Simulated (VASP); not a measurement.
Data:

```xyz
18
Lattice="3.1868 0.0000 0.0000 0.0000 6.4246 0.0000 0.0000 0.0000 24.7799" Properties=species:S:1:pos:R:3 pbc="T T T"
O      3.1868     3.2123     7.9600
O      3.1868     0.0000    11.1566
O      1.5934     5.2047     9.0806
O      1.5934     1.2200     9.0806
O      3.1868     3.2123    10.3975
O      3.1868     3.2123    14.3824
O      1.5934     1.9813    12.3900
O      1.5934     4.4433    12.3900
O      3.1868     0.0000    13.6233
O      1.5934     5.2047    15.6993
O      1.5934     1.2200    15.6993
O      3.1868     3.2123    16.8199
Ir     3.1868     0.0000     9.2084
Ir     1.5934     3.2123     9.1364
Ir     3.1868     3.2123    12.3900
Ir     1.5934     0.0000    12.3900
Ir     3.1868     0.0000    15.5715
Ir     1.5934     3.2123    15.6435
```

All values below come from PBE GGA, VASP's PBE PAW potentials (set 64) (plane waves; VASP). Settings: PREC = Normal, LREAL = Auto, 450 eV cut-off, 9×5×1 Γ-centred mesh, first-order Methfessel-Paxton smearing of 0.10 eV, potentials O Ir.

Unless said otherwise, spin-orbit coupling is left out, though it shifts the bands of the heavy elements here.

Problem. What does the run give for the energy per atom (σ→0), band gap (on the k-mesh) with the smallest direct gap where there is one?

Solution. 
| Item | Value |
|---|---|
| band gap (on the k-mesh) | none (metal, semimetal or under 0.01 eV) |
| energy per atom (σ→0) | -6.842 eV/atom |

Total energies compare only between runs with the same potentials, cut-off and functional.

The cell is a thin slab with vacuum, built from IrO2 (rutile): (110) face.
